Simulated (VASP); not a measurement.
# SbP in VASP: notebook

One slab, SbP, is run at these levels: PBE; tasks: single point, molecular dynamics.

All numbers are computed with VASP 6.6.1; they aren't measurements. Logs are shortened: lines on timing, memory, paths and dates and some standing lists are left out, and cuts for length are marked.

## 1. The slab as given

The cell holds a slab with vacuum, 4 atoms: a = 4.126 Å, b = 3.887 Å, c = 18.483 Å, α = 90.00°, β = 90.00°, γ = 118.12°.

The cell was built by a generator and needn't be a form met in nature.

## 2. Single point, PBE

The input, INCAR:

```
SYSTEM = SbP
  PREC = Accurate
  ENCUT = 520
  EDIFF = 1E-6
  ISMEAR = -1
  SIGMA = 0.05
  LREAL = .False.
  LASPH = .True.
  NELM = 100
  ALGO = Fast
  ISIF = 2
  LWAVE = .False.
  LCHARG = .False.
  GGA = PE
  NBANDS = 18
```

The input, KPOINTS:

```
regular mesh
0
Gamma
  4 4 1
  0 0 0
```

The input, POSCAR:

```
SbP
1.0
    4.1263010000      0.0000000000      0.0000000000
   -1.8323910000      3.4283630000      0.0000000000
    0.0000000000      0.0000000000     18.4832310000
P Sb
2 2
Direct
    0.8478767378      0.2632836721      0.1479114772
    0.5769466642      0.6127772934      0.2931789361
    0.3659529814      0.6228234875      0.0433519443
    0.1179771690      0.9269628099      0.2226081576
```

Potentials or basis: VASP PAW PBE potentials, release 64 (P, Sb).

Launch:

```
> cat potpaw_PBE.64/P/POTCAR potpaw_PBE.64/Sb/POTCAR > POTCAR
> mpirun -np 1 vasp_std > vasp.out
```

OUTCAR:

```text
SYSTEM = SbP
   PREC = Accurate
   ENCUT = 520
   EDIFF = 1E-6
   ISMEAR = -1
   LREAL = .False.
   LASPH = .True.
   NELM = 100
   ISIF = 2
   GGA = PE

 ion  position               nearest neighbor table
   1  0.848  0.263  0.148-   4 2.50   4 2.66   3 2.73   4 3.00   3 3.04
   2  0.577  0.613  0.293-   4 2.37   4 2.76   4 2.99
   3  0.366  0.623  0.043-   1 2.73   1 3.04
   4  0.118  0.927  0.223-   2 2.37   1 2.50   1 2.66   2 2.76   2 2.99   1 3.00

  Warning from LATTYP: Monoclinic adjustment (A1->A3, A2->A1, A3->A2)!
  Warning from LATTYP: Got some problem with cell dimensions!
  Tried to take original basis but could not verify dimensions!
  LATTYP: Found a simple monoclinic cell.
 ALAT       =     3.8873293707
 B/A-ratio  =     4.7547375684
 C/A-ratio  =     1.0611420351
 COS(beta)  =    -0.4708579396

  Lattice vectors:

 A1 = (  -1.8323910000,   3.4283630000,   0.0000000000)
 A2 = (   0.0000000000,   0.0000000000, -18.4832310000)
 A3 = (  -2.2939100000,  -3.4283630000,   0.0000000000)

Analysis of symmetry for initial positions (statically):
=====================================================================
 Subroutine PRICEL returns:
 Original cell was already a primitive cell.

 Routine SETGRP: Setting up the symmetry group for a
 simple monoclinic supercell.

 Subroutine GETGRP returns: Found  1 space group operations
 (whereof  1 operations were pure point group operations)
 out of a pool of  4 trial point group operations.

The static configuration has the point symmetry C_1 .

Analysis of symmetry for dynamics (positions and initial velocities):
=====================================================================
 Subroutine PRICEL returns:
 Original cell was already a primitive cell.

 Routine SETGRP: Setting up the symmetry group for a
 simple monoclinic supercell.

 Subroutine GETGRP returns: Found  1 space group operations
 (whereof  1 operations were pure point group operations)
 out of a pool of  4 trial point group operations.

The dynamic configuration has the point symmetry C_1 .

 Subroutine INISYM returns: Found  1 space group operations
 (whereof  1 operations are pure point group operations),
 and found     1 'primitive' translations

----------------------------------------------------------------------------------------

                                     Primitive cell

  volume of cell :     261.4722

  direct lattice vectors                    reciprocal lattice vectors
     4.126301000  0.000000000  0.000000000     0.242347807  0.129530024  0.000000000
    -1.832391000  3.428363000  0.000000000     0.000000000  0.291684399  0.000000000
     0.000000000  0.000000000 18.483231000     0.000000000  0.000000000  0.054103095

  length of vectors
     4.126301000  3.887329371 18.483231000     0.274791715  0.291684399  0.054103095

  position of ions in fractional coordinates (direct lattice)
     0.847876738  0.263283672  0.147911477
     0.576946664  0.612777293  0.293178936
     0.365952981  0.622823487  0.043351944
     0.117977169  0.926962810  0.222608158

  ion indices of the primitive-cell ions
   primitive index   ion index
                 1           1
                 2           2
                 3           3
                 4           4

----------------------------------------------------------------------------------------

 KPOINTS: regular mesh

Automatic generation of k-mesh.
 Grid dimensions read from file:
 generate k-points for:    4    4    1

 Generating k-lattice:

  Cartesian coordinates                     Fractional coordinates (reciprocal lattice)
     0.060586952  0.032382506  0.000000000     0.250000000 -0.000000000  0.000000000
     0.000000000  0.072921100  0.000000000     0.000000000  0.250000000  0.000000000
     0.000000000  0.000000000  0.054103095     0.000000000  0.000000000  1.000000000

  Length of vectors
     0.068697929  0.072921100  0.054103095

  Shift w.r.t. Gamma in fractional coordinates (k-lattice)
     0.000000000  0.000000000  0.000000000

 Subroutine IBZKPT returns following result:
 ===========================================

 Found     10 irreducible k-points:

 Following reciprocal coordinates:
            Coordinates               Weight
  0.000000  0.000000  0.000000      1.000000
  0.250000  0.000000  0.000000      2.000000
  0.500000  0.000000  0.000000      1.000000
  0.000000  0.250000  0.000000      2.000000
  0.250000  0.250000  0.000000      2.000000
  0.500000  0.250000  0.000000      2.000000
 -0.250000  0.250000  0.000000      2.000000
  0.000000  0.500000  0.000000      1.000000
  0.250000  0.500000  0.000000      2.000000
  0.500000  0.500000  0.000000      1.000000
   k-points           NKPTS =     10   k-points in BZ     NKDIM =     10   number of bands    NBANDS=     18
   number of dos      NEDOS =    301   number of ions     NIONS =      4
   total plane-waves  NPLWV = 134400
   dimension x,y,z NGX =    32 NGY =   30 NGZ =  140
   dimension x,y,z NGXF=    64 NGYF=   60 NGZF=  280
   ions per type =               2   2
   NGX,Y,Z   is equivalent  to a cutoff of  12.89, 12.83, 12.59 a.u.
   NGXF,Y,Z  is equivalent  to a cutoff of  25.79, 25.66, 25.18 a.u.
 SYSTEM =  SbP
   PREC   = accura    normal or accurate (medium, high low for compatibility)
   ISTART =      0    job   : 0-new  1-cont  2-samecut
   ICHARG =      2    charge: 1-file 2-atom 10-const
   ISPIN  =      1    spin polarized calculation?
   LNONCOLLINEAR =      F non collinear calculations
   LSORBIT =      F    spin-orbit coupling
   LASPH  =      T    aspherical Exc in radial PAW
   ENCUT  =  520.0 eV  38.22 Ry    6.18 a.u.   7.67  7.23 34.37*2*pi/ulx,y,z
   NELM   =    100;   NELMIN=  2; NELMDL= -5     # of ELM steps
   EDIFF  = 0.1E-05   stopping-criterion for ELM
   LREAL  =      F    real-space projection
   EDIFFG = 0.1E-04   stopping-criterion for IOM
   NSW    =      0    number of steps for IOM
   IBRION =     -1    ionic relax: 0-MD 1-quasi-New 2-CG
   NFREE  =      0    steps in history (QN), initial steepest desc. (CG)
   ISIF   =      2    stress and relaxation
   ISYM   =      2    0-nonsym 1-usesym 2-fastsym
   POTIM  = 0.5000    time-step for ionic-motion
   TEBEG  =    0.0;   TEEND  =   0.0 temperature during run
   PSTRESS=    0.0 pullay stress
   NELECT =      20.0000    total number of electrons
   NUPDOWN=      -1.0000    fix difference up-down
   EMIN   =  10.00;   EMAX   =-10.00  energy-range for DOS
   EFERMI =   0.00;   METHOD = LEGACY
   ISMEAR =    -1;   SIGMA  =   0.05  broadening in eV -4-tet -1-fermi 0-gaus
   EFERMI_NEDOS =   21; number of points for ismear=-14 and -15
   IALGO  =     68    algorithm
   IMIX   =      4    mixing-type and parameters
     AMIX     =   0.40;   BMIX     =  1.00
     AMIX_MAG =   1.60;   BMIX_MAG =  1.00
  volume/ion in A,a.u.               =      65.37       441.13
  Fermi-wavevector in a.u.,A,eV,Ry     =   0.694933  1.313233  6.570688  0.482932
  Thomas-Fermi vector in A             =   1.777565
   LORBIT       =      0    0 simple, 1 ext, 2 COOP (PROOUT), +10 PAW based schemes
   GGA     = PE    functional components
   LHFCALC =     F    Hartree Fock is set to
   AEXX    =    0.0000 exact exchange contribution
   IVDW    =     0    specifies the selected vdW correction
   LEPSILON=     F    determine dielectric tensor
   LRPA    =     F    only Hartree local field effects (RPA)
 non-spin polarized calculation
 RMM-DIIS sequential band-by-band and
  energy-cutoff  :      520.00
  volume of cell :      261.47
 maximum number of plane-waves:      7095
 NGX is ok and might be reduce to    32
   NGX = 15   NGY = 15   NGZ = 69

 number of electron      20.0000000 magnetization

 Free energy of the ion-electron system (eV)
  ---------------------------------------------------
  ext. energy  EPLUGINS =         0.00000000
  ---------------------------------------------------
  free energy    TOTEN  =       -16.63233344 eV

  energy without entropy =      -16.61857295  energy(sigma->0) =      -16.62545319

 E-fermi :  -0.6019     XC(G=0):  -4.4163

 val. band max:       -0.6691085700   @ k =   0.2500   0.0000   0.0000
 cond. band min:      -0.5728689136   @ k =   0.0000   0.0000   0.0000
 fundamental gap:      0.0962396564
 Fermi energy:        -0.6018565710

 k-point     1 :       0.0000    0.0000    0.0000
  band No.  band energies     occupation
      1     -14.1640      2.00000
      2     -11.4889      2.00000
      3      -9.1350      2.00000
      4      -5.5660      2.00000
      5      -3.2646      2.00000
      6      -2.8578      2.00000
[... 10 lines left out ...]
     17       3.7431      0.00000
     18       4.3106      0.00000

 k-point     2 :       0.2500    0.0000    0.0000
  band No.  band energies     occupation
      1     -13.5934      2.00000
      2     -10.9711      2.00000
      3      -9.1416      2.00000
      4      -7.5049      2.00000
      5      -4.7128      2.00000
      6      -3.6163      2.00000
[... 10 lines left out ...]
     17       4.2996      0.00000
     18       4.8117      0.00000

 k-point     3 :       0.5000    0.0000    0.0000
  band No.  band energies     occupation
      1     -12.5816      2.00000
      2     -10.5444      2.00000
      3      -9.3677      2.00000
      4      -9.1879      2.00000
      5      -5.1355      2.00000
      6      -4.3372      2.00000
[... 10 lines left out ...]
     17       5.3688      0.00000
     18       5.8850      0.00000

 k-point     4 :       0.0000    0.2500    0.0000
  band No.  band energies     occupation
      1     -13.4705      2.00000
      2     -11.0325      2.00000
      3      -8.9728      2.00000
      4      -7.2167      2.00000
      5      -4.8181      2.00000
      6      -3.6706      2.00000
[... 10 lines left out ...]
     17       4.3443      0.00000
     18       4.9474      0.00000

 k-point     5 :       0.2500    0.2500    0.0000
  band No.  band energies     occupation
      1     -12.4559      2.00000
      2     -10.4392      2.00000
      3      -9.2409      2.00000
      4      -9.0792      2.00000
      5      -5.3588      2.00000
      6      -4.6935      2.00000
[... 10 lines left out ...]
     17       5.2614      0.00000
     18       5.5687      0.00000

 k-point     6 :       0.5000    0.2500    0.0000
  band No.  band energies     occupation
      1     -12.5187      2.00000
      2     -10.6440      2.00000
      3      -9.1929      2.00000
      4      -8.6266      2.00000
      5      -5.5098      2.00000
      6      -4.7940      2.00000
[... 10 lines left out ...]
     17       5.0563      0.00000
     18       5.6885      0.00000

 k-point     7 :      -0.2500    0.2500    0.0000
  band No.  band energies     occupation
      1     -13.4962      2.00000
      2     -11.1530      2.00000
      3      -8.8089      2.00000
      4      -7.0284      2.00000
      5      -4.6437      2.00000
      6      -3.9719      2.00000
[... 10 lines left out ...]
     17       4.1382      0.00000
     18       4.8523      0.00000

 k-point     8 :       0.0000    0.5000    0.0000
  band No.  band energies     occupation
      1     -11.8056      2.00000
      2     -11.3762      2.00000
      3      -9.3202      2.00000
      4      -8.1763      2.00000
      5      -5.8298      2.00000
      6      -4.3428      2.00000
[... 10 lines left out ...]
     17       5.4687      0.00000
     18       6.0955      0.00000

 k-point     9 :       0.2500    0.5000    0.0000
  band No.  band energies     occupation
      1     -12.1473      2.00000
      2     -11.0757      2.00000
      3      -8.9479      2.00000
      4      -8.4503      2.00000
      5      -5.2353      2.00000
      6      -5.0694      2.00000
[... 10 lines left out ...]
     17       4.8768      0.00000
     18       5.4078      0.00000

 k-point    10 :       0.5000    0.5000    0.0000
  band No.  band energies     occupation
      1     -11.9968      2.00000
      2     -11.5320      2.00000
      3      -8.7796      2.00000
      4      -8.0262      2.00000
      5      -5.6718      2.00000
      6      -4.6635      2.00000
[... 10 lines left out ...]
     17       4.8355      0.00000
     18       6.3536      0.00000

------------------------ aborting loop because EDIFF is reached ----------------------------------------

  FORCE on cell =-STRESS in cart. coord.  units (eV):
  Direction    XX          YY          ZZ          XY          YZ          ZX
  --------------------------------------------------------------------------------------
  -------------------------------------------------------------------------------------
  Total       -0.6536191     -1.9240692      1.6556085     -1.4637908     -1.0927184     -2.7408759
  in kB       -4.0050662    -11.7897792     10.1447799     -8.9694126     -6.6956576    -16.7947816
  external PRESSURE =      -1.8833552 kB  Pullay stress =       0.0000000 kB

 VOLUME and BASIS-vectors are now :
 -----------------------------------------------------------------------------
  energy-cutoff  :      520.00
  volume of cell :      261.47
      direct lattice vectors                 reciprocal lattice vectors
     4.126301000  0.000000000  0.000000000     0.242347807  0.129530024  0.000000000
    -1.832391000  3.428363000  0.000000000     0.000000000  0.291684399  0.000000000
     0.000000000  0.000000000 18.483231000     0.000000000  0.000000000  0.054103095

 POSITION                                       TOTAL-FORCE (eV/Angst)
 -----------------------------------------------------------------------------------
      3.01616      0.90263      2.73388        -0.461000      0.236854     -3.140747
      1.25781      2.10082      5.41889        -2.014586     -0.788896      1.294217
      0.36878      2.13527      0.80128         0.226137     -0.079532      1.313175
     -1.21175      3.17796      4.11452         2.249450      0.631575      0.533355
 -----------------------------------------------------------------------------------
    total drift:                               -0.000228     -0.000029     -0.000126

  FREE ENERGIE OF THE ION-ELECTRON SYSTEM (eV)
  ---------------------------------------------------
  free  energy   TOTEN  =       -16.6323334368 eV

  energy  without entropy=      -16.6185729514  energy(sigma->0) =      -16.62545319
```

It took 77 s on 1 thread of Intel Xeon Platinum 8375C at 2.90GHz (Ice Lake), shared host; peak memory 0.33 GiB.

Results:

* Free energy: -16.6323 eV
* Largest force: 3.183 eV/Å
* Band gap on the k mesh: none (metal or under the smearing width)

Forces on the atoms (eV/Å):
```
P   -0.461  0.237 -3.141
P   -2.015 -0.789  1.294
Sb   0.226 -0.080  1.313
Sb   2.249  0.632  0.533
```

Caveat: the k mesh is coarse (spacing up to 0.46 Å⁻¹), so the values aren't converged.

## 3. Single point, PBE

The input, INCAR:

```
PREC = Accurate ; ENCUT = 520
EDIFF = 1E-6 ; ISMEAR = -1
SIGMA = 0.05 ; LREAL = False
LASPH = True ; NELM = 80
ALGO = Normal ; ISIF = 2
LWAVE = False ; LCHARG = True
GGA = PE ; LELF = True
LVHAR = True ; NBANDS = 18
```

The input, KPOINTS:

```
regular mesh
0
Gamma
  4 4 1
```

The input, POSCAR:

```
SbP
1.0
    4.1263010000      0.0000000000      0.0000000000
   -1.8323910000      3.4283630000      0.0000000000
    0.0000000000      0.0000000000     18.4832310000
P Sb
2 2
Direct
    0.8564838331      0.2719501990      0.1471722666
    0.5683778049      0.6165528563      0.2933842573
    0.3677345211      0.6214079431      0.0436714771
    0.1161855376      0.9252132869      0.2224243694
```

Potentials or basis: VASP PAW PBE potentials, release 64 (P, Sb).

Launch:

```
> cat potpaw_PBE.64/P/POTCAR potpaw_PBE.64/Sb/POTCAR > POTCAR
> mpirun -np 1 vasp_std > vasp.out
```

Run time: 78 s. Hardware: 1 thread of Intel Xeon Platinum 8375C at 2.90GHz (Ice Lake), shared host; peak memory 0.34 GiB.

The run converged. Its results:

```
Free energy            : -16.7410 eV
Largest force          : 3.119 eV/Å
Band gap on the k mesh : none (metal or under the smearing width)
```

Forces on the atoms (eV/Å):
```
P   -0.536  0.109 -3.071
P   -1.790 -0.689  1.073
Sb   0.266 -0.036  1.266
Sb   2.059  0.616  0.732
```

Levels at points of the mesh, in eV from the Fermi level:
```tsv
k point	band 6	band 7	band 8	band 9	band 10	band 11	band 12	band 13	band 14	band 15
(0.00, 0.00, 0.00)	-2.27	-1.86	-1.28	-0.14	0.03	0.54	1.72	1.98	2.04	2.59
(0.50, 0.00, 0.00)	-3.70	-3.45	-1.46	-1.11	-0.42	0.63	1.72	2.69	3.33	4.50
(0.00, 0.50, 0.00)	-3.71	-3.11	-1.69	-1.49	-0.93	-0.26	1.49	2.26	3.38	3.91
(0.50, 0.50, 0.00)	-3.98	-2.50	-2.20	-1.66	-1.01	0.13	0.61	1.88	3.47	4.59
```

Caveat: the k mesh is coarse (spacing up to 0.46 Å⁻¹), so the values aren't converged. The run has no spin-orbit coupling, so splittings on Sb are missing.

(Continued in part 2 of 2.)
